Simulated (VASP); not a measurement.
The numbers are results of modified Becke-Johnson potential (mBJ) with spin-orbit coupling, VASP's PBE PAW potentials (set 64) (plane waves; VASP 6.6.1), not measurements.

A VASP calculation is set up with these files.

### INCAR
```
ALGO=Normal
EDIFF=1E-6
ENCUT=350
GGA_COMPAT=F
ISIF=0
ISMEAR=0
LASPH=T
LCHARG=F
LMAXMIX=4
LMIXTAU=T
LREAL=F
LSORBIT=T
LWAVE=F
MAGMOM=6*0
METAGGA=MBJ
NELM=200
PREC=Accurate
SIGMA=0.05
SYSTEM=SrTe
```

### KPOINTS
```
Automatic mesh
0
Gamma
6 6 6
0 0 0
```

**KPOINTS_OPT**
```
k-points along high-symmetry lines
11
Line-mode
Reciprocal
  0.000000   0.000000   0.000000 ! GAMMA
  0.500000   0.000000   0.500000 ! X

  0.500000   0.000000   0.500000 ! X
  0.625000   0.250000   0.625000 ! U

  0.375000   0.375000   0.750000 ! K
  0.000000   0.000000   0.000000 ! GAMMA

  0.000000   0.000000   0.000000 ! GAMMA
  0.500000   0.500000   0.500000 ! L

  0.500000   0.500000   0.500000 ! L
  0.500000   0.250000   0.750000 ! W

  0.500000   0.250000   0.750000 ! W
  0.500000   0.000000   0.500000 ! X
```

POSCAR:
```
SrTe
1
    0.0000000000     3.3621291394     3.3621291394
    3.3621291394     0.0000000000     3.3621291394
    3.3621291394     3.3621291394     0.0000000000
Sr Te
1 1
Direct
  0.0000000000   0.0000000000   0.0000000000
  0.5000000000   0.5000000000   0.5000000000
```

POTCAR, in this order: Sr_sv Te (PBE.64 set). Program: vasp_ncl. Read from the step before: WAVECAR.

Output of the run:

OSZICAR:
```
       N       E                     dE             d eps       ncg     rms          rms(c)
DAV:   1     0.480073706216E+03    0.48007E+03   -0.96974E-01   880   0.924E+00    0.629E+00
DAV:   2     0.480065087953E+03   -0.86183E-02   -0.93979E-01   784   0.948E+00    0.372E+00
DAV:   3     0.480258126394E+03    0.19304E+00   -0.27312E-02   976   0.146E+00    0.276E+00
DAV:   4     0.480502347240E+03    0.24422E+00   -0.19434E-01   880   0.372E+00    0.194E+00
DAV:   5     0.480769564545E+03    0.26722E+00   -0.32041E-02   880   0.181E+00    0.636E-01
DAV:   6     0.480697758832E+03   -0.71806E-01   -0.98257E-03   904   0.930E-01    0.117E+00
DAV:   7     0.480723893107E+03    0.26134E-01   -0.43935E-04  1024   0.195E-01    0.680E-01
DAV:   8     0.480761403678E+03    0.37511E-01   -0.58822E-03  1048   0.683E-01    0.318E-01
DAV:   9     0.480792499537E+03    0.31096E-01   -0.59047E-04  1192   0.216E-01    0.437E-02
DAV:  10     0.480790180388E+03   -0.23191E-02   -0.15020E-04   992   0.104E-01    0.116E-01
DAV:  11     0.480796465904E+03    0.62855E-02   -0.10209E-04  1048   0.894E-02    0.309E-02
DAV:  12     0.480792049867E+03   -0.44160E-02   -0.10749E-04   952   0.898E-02    0.785E-02
DAV:  13     0.480793203336E+03    0.11535E-02   -0.12615E-05   920   0.330E-02    0.440E-02
DAV:  14     0.480793409236E+03    0.20590E-03   -0.16318E-06   848   0.108E-02    0.428E-02
DAV:  15     0.480794635277E+03    0.12260E-02   -0.20980E-06   792   0.132E-02    0.295E-02
DAV:  16     0.480795140969E+03    0.50569E-03   -0.10223E-06   752   0.970E-03    0.247E-02
DAV:  17     0.480795623730E+03    0.48276E-03   -0.16285E-07   584   0.342E-03    0.175E-02
DAV:  18     0.480796034066E+03    0.41034E-03   -0.96782E-08   600   0.284E-03    0.114E-02
DAV:  19     0.480796243390E+03    0.20932E-03   -0.51499E-08   576   0.193E-03    0.872E-03
DAV:  20     0.480796300886E+03    0.57496E-04   -0.27319E-08   576   0.127E-03    0.840E-03
DAV:  21     0.480796595269E+03    0.29438E-03   -0.33019E-08   568   0.143E-03    0.420E-03
DAV:  22     0.480796905810E+03    0.31054E-03   -0.28826E-08   544   0.152E-03    0.334E-04
DAV:  23     0.480796940540E+03    0.34730E-04   -0.15529E-08   512   0.115E-03    0.300E-04
DAV:  24     0.480796966536E+03    0.25996E-04   -0.58164E-09   480   0.574E-04    0.209E-04
DAV:  25     0.480796992148E+03    0.25612E-04   -0.41558E-09   464   0.427E-04    0.210E-04
DAV:  26     0.480796973804E+03   -0.18344E-04   -0.25646E-09   448   0.331E-04    0.154E-04
DAV:  27     0.480796972522E+03   -0.12828E-05   -0.13741E-09   424   0.201E-04    0.125E-04
DAV:  28     0.480796968074E+03   -0.44473E-05   -0.82524E-10   408   0.161E-04    0.172E-04
DAV:  29     0.480796966316E+03   -0.17587E-05   -0.47999E-10   408   0.143E-04    0.177E-04
DAV:  30     0.480796980571E+03    0.14255E-04   -0.28184E-10   408   0.112E-04    0.313E-05
DAV:  31     0.480796980566E+03   -0.53265E-08   -0.16591E-10   408   0.841E-05
   1 F= 0.48079698E+03 E0= 0.48079698E+03  d E =-.613743E-16  mag=     0.0000     0.0000    -0.0000
       N       E                     dE             ncg
       N       E                     dE             ncg
       N       E                     dE             ncg
       N       E                     dE             ncg
       N       E                     dE             ncg
```

### OUTCAR
```
------------------------ aborting loop because EDIFF is reached ----------------------------------------
  volume of cell :       76.01
      direct lattice vectors                 reciprocal lattice vectors
     0.000000000  3.362129139  3.362129139    -0.148715287  0.148715287  0.148715287
     3.362129139  0.000000000  3.362129139     0.148715287 -0.148715287  0.148715287
     3.362129139  3.362129139  0.000000000     0.148715287  0.148715287 -0.148715287
 POSITION                                       TOTAL-FORCE (eV/Angst)
 -----------------------------------------------------------------------------------
      0.00000      0.00000      0.00000        -0.000000      0.000000     -0.000000
      3.36213      3.36213      3.36213         0.000000     -0.000000      0.000000
 -----------------------------------------------------------------------------------
    total drift:                                0.000000      0.000000      0.000000
  FREE ENERGIE OF THE ION-ELECTRON SYSTEM (eV)
  ---------------------------------------------------
  free  energy   TOTEN  =       480.7969805655 eV

  energy  without entropy=      480.7969805655  energy(sigma->0) =      480.79698057

     CMBJ =    1.0000

     CMBJA=   -0.0120

     CMBJB=    1.0230

     CMBJE=    0.5000

    CMBJ =    1.2038

 Ion:    1  E_soc:     -0.1590691

 Ion:    2  E_soc:     -0.1714129
```
(Selected blocks of OUTCAR.)

File OUTCAR:
```
 val. band max:        2.6630988488   @ k =   0.0000   0.0000   0.0000

 cond. band min:       4.8486924696   @ k =   0.5000   0.5000   0.0000


 Fermi energy:         2.9327250201

 k-point     1 :       0.0000    0.0000    0.0000
  band No.  band energies     occupation
      1     -32.8146      1.00000
      2     -32.8146      1.00000
      3     -15.4454      1.00000
      4     -15.4454      1.00000
      5     -14.3747      1.00000
      6     -14.3747      1.00000
      7     -14.3747      1.00000
      8     -14.3747      1.00000
      9      -7.2554      1.00000
     10      -7.2554      1.00000
     11       1.8596      1.00000
     12       1.8596      1.00000
     13       2.6631      1.00000
     14       2.6631      1.00000
     15       2.6631      1.00000
     16       2.6631      1.00000
     17       6.1724      0.00000
     18       6.1724      0.00000
     19       6.2140      0.00000
     20       6.2140      0.00000
     21       6.2140      0.00000
     22       6.2140      0.00000
     23       6.2534      0.00000
     24       6.2534      0.00000

 k-point     2 :       0.1667    0.0000    0.0000
  band No.  band energies     occupation
      1     -32.8138      1.00000
      2     -32.8138      1.00000
      3     -15.4523      1.00000
      4     -15.4523      1.00000
      5     -14.3915      1.00000
      6     -14.3915      1.00000
      7     -14.3757      1.00000
      8     -14.3757      1.00000
      9      -7.1303      1.00000
     10      -7.1303      1.00000
     11       1.3585      1.00000
     12       1.3585      1.00000
     13       2.0461      1.00000
     14       2.0461      1.00000
     15       2.3254      1.00000
     16       2.3254      1.00000
     17       6.2351      0.00000
     18       6.2351      0.00000
     19       6.5380      0.00000
     20       6.5380      0.00000
     21       6.5544      0.00000
     22       6.5544      0.00000
     23       7.1470      0.00000
     24       7.1470      0.00000
...
```

mBJ is a potential without an energy functional, so only the levels count.

The compound is SrTe in the rock salt structure. It was relaxed first. The cell's shape comes from a PBE relaxation.
